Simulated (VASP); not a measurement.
# MgIBr in VASP: notebook, part 2 of 2

VASP 6.6.1. Earlier steps stand in the parts before.

## (3) Single point, PBE+D3(BJ)

File INCAR:

```
SYSTEM = MgIBr
PREC = Accurate
ENCUT = 520
EDIFF = 1E-6
ISMEAR = 0
SIGMA = 0.02
LREAL = .False.
LASPH = .True.
NELM = 100
ALGO = Fast
ISIF = 2
LWAVE = .False.
LCHARG = .False.
LDIPOL = .True.
IDIPOL = 3
DIPOL = 0.5 0.5 0.500
GGA = PE
IVDW = 12
NBANDS = 15
```

File KPOINTS:

```
Automatic mesh
0
Gamma
  9 9 1
  0 0 0
```

File POSCAR:

```
MgIBr
1.0
    3.9924175188      0.0000000000      0.0000000000
   -1.9962087594      3.4575349938      0.0000000000
    0.0000000000      0.0000000000     32.0000000000
Mg Br I
1 1 1
Direct
    0.0000000000      0.0000000000      0.5029854079
    0.3333333333      0.6666666667      0.5483204175
    0.6666666667      0.3333333333      0.4486941746
```

Potentials or basis: VASP PAW PBE potentials, release 64 (Mg, Br, I).

The run is started by

```
> cat potpaw_PBE.64/Mg/POTCAR potpaw_PBE.64/Br/POTCAR potpaw_PBE.64/I/POTCAR > POTCAR
> mpirun -np 1 vasp_std > vasp.out
```

It took 1.8 min on 1 thread of Intel Xeon 6975P-C (Granite Rapids), shared host; peak memory 0.52 GiB.

It converged, with:

```
Free energy                : -9.0944 eV
Largest force              : 0.011 eV/Å
Band gap on the k mesh     : 3.55 eV, direct
Dispersion energy per atom : -0.215 eV
```

Forces on the atoms (eV/Å):
```
Mg   0.000  0.000  0.001
Br   0.000  0.000 -0.011
I    0.000  0.000  0.010
```

Levels at points of the mesh, in eV from the valence-band top:
| k point | band 5 | band 6 | band 7 | band 8 | band 9 | band 10 | band 11 | band 12 |
| --- | --- | --- | --- | --- | --- | --- | --- | --- |
| (0.00, 0.00, 0.00) | -1.60 | -1.30 | 0.00 | 0.00 | 3.55 | 5.02 | 5.77 | 5.94 |

Caveat: spin-orbit coupling is left out, which moves the levels of the heavy elements.

## (4) Single point, PBE+D3(BJ) (strain along x +0.050, atoms relaxed)

File INCAR:

```
SYSTEM = MgIBr
PREC = Accurate
ENCUT = 520
EDIFF = 1E-6
ISMEAR = 0
SIGMA = 0.02
LREAL = .FALSE.
LASPH = .TRUE.
NELM = 100
ALGO = Fast
ISIF = 2
LWAVE = .FALSE.
LCHARG = .FALSE.
LDIPOL = .TRUE.
IDIPOL = 3
DIPOL = 0.5 0.5 0.500
GGA = PE
IVDW = 12
NBANDS = 15
```

File KPOINTS:

```
Automatic mesh
0
G
  9 9 1
  0 0 0
```

File POSCAR:

```
MgIBr
1.0
    4.1920383947      0.0000000000      0.0000000000
   -2.0960191974      3.4575349938      0.0000000000
    0.0000000000      0.0000000000     32.0000000000
Mg Br I
1 1 1
Direct
    0.0010785538      0.0021571077      0.5029583616
    0.3328501964      0.6657003929      0.5472757398
    0.6660712497      0.3321424994      0.4497658986
```

Potentials or basis: VASP PAW PBE potentials, release 64 (Mg, Br, I).

The run is started by

```
> cat potpaw_PBE.64/Mg/POTCAR potpaw_PBE.64/Br/POTCAR potpaw_PBE.64/I/POTCAR > POTCAR
> mpirun -np 1 vasp_std > vasp.out
```

OUTCAR:

```text
SYSTEM = MgIBr
   PREC = Accurate
   ENCUT = 520
   EDIFF = 1E-6
   ISMEAR = 0
   LREAL = .FALSE.
   LASPH = .TRUE.
   NELM = 100
   ISIF = 2
   GGA = PE
   IVDW = 12
 IVDW          = 12

 ion  position               nearest neighbor table
   1  0.001  0.002  0.503-   2 2.70   2 2.79   2 2.79   3 2.87   3 2.93   3 2.93
   2  0.333  0.666  0.547-   1 2.70   1 2.79   1 2.79
   3  0.666  0.332  0.450-   1 2.87   1 2.93   1 2.93

  Warning from LATTYP: Monoclinic adjustment (A1->A3, A2->A1, A3->A2)!
  LATTYP: Found a base centered orthorhombic cell.
 ALAT       =     4.1920383947
 B/A-ratio  =     1.6495721977
 C/A-ratio  =     7.6335178706
[... 639 lines left out ...]
  --------------------------------------------------------------------------------------
  -------------------------------------------------------------------------------------
  Total      -1.33224    -0.43610    -0.03779     0.00000    -0.00355     0.00000
  in kB      -4.60205    -1.50644    -0.13055     0.00000    -0.01226     0.00000
  external pressure =       -2.08 kB  Pullay stress =        0.00 kB

 VOLUME and BASIS-vectors are now :
 -----------------------------------------------------------------------------
  energy-cutoff  :      520.00
  volume of cell :      463.81
      direct lattice vectors                 reciprocal lattice vectors
     4.192038395  0.000000000  0.000000000     0.238547433  0.144611696  0.000000000
    -2.096019197  3.457534994  0.000000000     0.000000000  0.289223392  0.000000000
     0.000000000  0.000000000 32.000000000     0.000000000  0.000000000  0.031250000

 POSITION                                       TOTAL-FORCE (eV/Angst)
 -----------------------------------------------------------------------------------
     -0.00000      0.00746     16.09467        -0.000000      0.000694     -0.001297
     -0.00000      2.30168     17.51282         0.000000     -0.001483     -0.010581
      2.09602      1.14839     14.39251        -0.000000      0.000789      0.011877
 -----------------------------------------------------------------------------------
    total drift:                                0.000003      0.000221     -0.000177

  FREE ENERGIE OF THE ION-ELECTRON SYSTEM (eV)
  ---------------------------------------------------
  free  energy   TOTEN  =        -9.0599967569 eV

  energy  without entropy=       -9.0599967569  energy(sigma->0) =       -9.05999676

 vacuum level on the upper side and lower side of the slab         1.622         1.561
```

stdout:

```text
POSCAR found type information on POSCAR MgBrI
 POSCAR found :  3 types and       3 ions
 scaLAPACK will be used
 LDA part: xc-table for (Slater+PW92), standard interpolation
 POSCAR, INCAR and KPOINTS ok, starting setup
 FFT: planning ... GRIDC
 FFT: planning ... GRID_SOFT
 FFT: planning ... GRID
 WAVECAR not read
 entering main loop
```

Run time: 4.3 min. Hardware: 1 thread of Intel Xeon 6975P-C (Granite Rapids), shared host; peak memory 0.63 GiB.

What came out:

```yaml
Free_energy: -9.0600 eV
Largest_force: 0.012 eV/Å
Band_gap_on_the_k_mesh: 3.48 eV, direct
Dispersion_energy_per_atom: -0.205 eV
```

Forces in eV/Å, atoms in the order of the input:
```
Mg   0.000  0.001 -0.001
Br   0.000 -0.001 -0.011
I    0.000  0.001  0.012
```

Caveat: spin-orbit coupling is left out, which moves the levels of the heavy elements.

## (5) Relaxation of the atoms, PBE+D3(BJ) (strain along x +0.050, atoms relaxed)

File INCAR:

```
SYSTEM = MgIBr
PREC = Accurate ; ENCUT = 520
EDIFF = 1E-6 ; ISMEAR = 0
SIGMA = 0.02 ; LREAL = .False.
LASPH = .True. ; NELM = 60
ALGO = Fast ; ISIF = 2
LWAVE = .False. ; LCHARG = .False.
LDIPOL = .True. ; IDIPOL = 3
DIPOL = 0.5 0.5 0.500 ; GGA = PE
IVDW = 12 ; IBRION = 2
NSW = 60 ; EDIFFG = -0.01
```

File KPOINTS:

```
Automatic mesh
0
Gamma
  9 9 1
  0 0 0
```

File POSCAR:

```
MgIBr
1.0
    4.1920383947      0.0000000000      0.0000000000
   -2.0960191974      3.4575349938      0.0000000000
    0.0000000000      0.0000000000     32.0000000000
Mg Br I
1 1 1
Direct
    0.0000000000      0.0000000000      0.5029854079
    0.3333333333      0.6666666667      0.5483204175
    0.6666666667      0.3333333333      0.4486941746
```

The run is started by

```
> cat potpaw_PBE.64/Mg/POTCAR potpaw_PBE.64/Br/POTCAR potpaw_PBE.64/I/POTCAR > POTCAR
> mpirun -np 1 vasp_std > vasp.out
```

Wall time 7.4 min (1 thread of Intel Xeon 6975P-C (Granite Rapids), shared host); peak memory 0.66 GiB.

Results (log left out):

- Free energy: -9.0600 eV
- Energy gained by relaxing: 2.3 meV/atom
- Ionic steps: 5
- Largest force after relaxing: 0.006 eV/Å
- Band gap on the k mesh: 3.50 eV, direct
- Dispersion energy per atom: -0.205 eV

Forces in eV/Å, atoms in the order of the input:
```
Mg   0.000  0.004  0.004
Br   0.000  0.000  0.000
I    0.000 -0.004 -0.004
```

Step by step:
```tsv
step	energy change (eV)	largest force (eV/Å)	pressure (GPa)
1	0.0000	0.1870	-0.33
2	-0.0029	0.1415	-0.30
3	-0.0067	0.0181	-0.20
4	-0.0068	0.0182	-0.20
5	-0.0068	0.0059	-0.20
```

Final structure:
```
Mg Br I
1.0
     4.19204    0.00000    0.00000
    -2.09602    3.45753    0.00000
     0.00000    0.00000   32.00000
Mg Br I
1 1 1
Direct
  0.00094 0.00189 0.50295
  0.33272 0.66543 0.54721
  0.66634 0.33268 0.44984
```

Levels at points of the mesh, in eV from the valence-band top:
```csv
k point,band 6,band 7,band 8,band 9,band 10,band 11
"(0.00, 0.00, 0.00)",-1.06,-0.19,0.00,3.50,4.89,5.88
```

Caveat: spin-orbit coupling is left out, which moves the levels of the heavy elements.

## (6) Summary

```tsv
task	cell	gap on the mesh (eV)	largest force (eV/Å)
single point	as given	3.55	0.01
single point	strain along x +0.050, atoms relaxed	3.48	0.01
relaxation of the atoms	atoms relaxed from: strain along x +0.050, atoms relaxed	3.50	0.01
```

Alike in all rows: level PBE+D3(BJ); potentials or basis VASP PAW PBE potentials, release 64 (Mg, Br, I); no spin polarisation; k mesh 9 × 9 × 1; cutoff (eV) 520; smearing gaussian 0.02 eV.

Caveats: spin-orbit coupling is left out, which moves the levels of the heavy elements.

Absolute energies hang on the potentials; compare differences alone.
